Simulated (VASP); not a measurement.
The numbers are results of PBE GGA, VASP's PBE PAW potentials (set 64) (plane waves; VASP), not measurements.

The input files of a VASP run:

INCAR:
```
# general
SYSTEM =HfSi2
PREC   =Accurate
ENCUT  =300
LREAL  =.FALSE.
LASPH  =.TRUE.

# electronic loop
EDIFF  =1E-6
NELM   =100
ALGO   =Normal
LMAXMIX=6

# smearing
ISMEAR =-1
SIGMA  =0.1

# functional
GGA    =PE

# ions
ISIF   =2

# output
LWAVE  =.FALSE.
LCHARG =.FALSE.
```

POSCAR:
```
HfSi2
1
    1.8390710000    -7.3586900000     0.0000000000
    1.8390710000     7.3586900000     0.0000000000
    0.0000000000     0.0000000000     3.6799880000
Hf Si
2 4
Direct
  0.8942600000   0.1057400000   0.2500000000
  0.1057400000   0.8942600000   0.7500000000
  0.2502100000   0.7497900000   0.2500000000
  0.7497900000   0.2502100000   0.7500000000
  0.4471700000   0.5528300000   0.7500000000
  0.5528300000   0.4471700000   0.2500000000
```

File KPOINTS:
```
Automatic mesh
0
Gamma
6 6 6
0 0 0.5
```

POTCAR, in this order: Hf_pv Si (PBE.64 set). Program: vasp_std.

At this cut-off the stress carries a Pulay error, which pulls relaxed volumes low. Gaps are read on the run's mesh, which can miss a band edge. Unless said otherwise, spin-orbit coupling is left out, though it shifts the bands of the heavy elements here.

**Question.** Estimate the energy per atom (σ→0), pressure, band gap (on the k-mesh).

**Answer.** 
| Quantity | Result |
|---|---|
| energy per atom (σ→0) | -7.480 eV/atom |
| band gap (on the k-mesh) | none (metal, semimetal or under 0.01 eV) |
| pressure | -17.3 kbar |

OSZICAR:
```
...
DAV:   7    -0.449595493134E+02    0.68962E-01   -0.13591E+00  2106   0.615E+00    0.379E+00
DAV:   8    -0.449069080236E+02    0.52641E-01   -0.33866E-01  1996   0.283E+00    0.116E+00
DAV:   9    -0.449082703925E+02   -0.13624E-02   -0.25583E-02  2160   0.834E-01    0.638E-01
DAV:  10    -0.449076911613E+02    0.57923E-03   -0.37614E-03  2070   0.264E-01    0.370E-01
DAV:  11    -0.449076960490E+02   -0.48876E-05   -0.22065E-04  2142   0.795E-02    0.418E-02
DAV:  12    -0.449076937314E+02    0.23175E-05   -0.11970E-05  2160   0.189E-02    0.105E-02
DAV:  13    -0.449076931419E+02    0.58948E-06   -0.26966E-06  1770   0.940E-03
   1 F= -.44907693E+02 E0= -.44878825E+02  d E =-.577361E-01
```

The structure comes from a computed database's HfSi2 entry; how it stands against other phases isn't given here. The cell was not relaxed at this level. The run is one of a series of settings (KPOINTS 6×6×6 Γ-centred mesh shifted by (0, 0, 0.5) against the base run), some of them coarse on purpose.
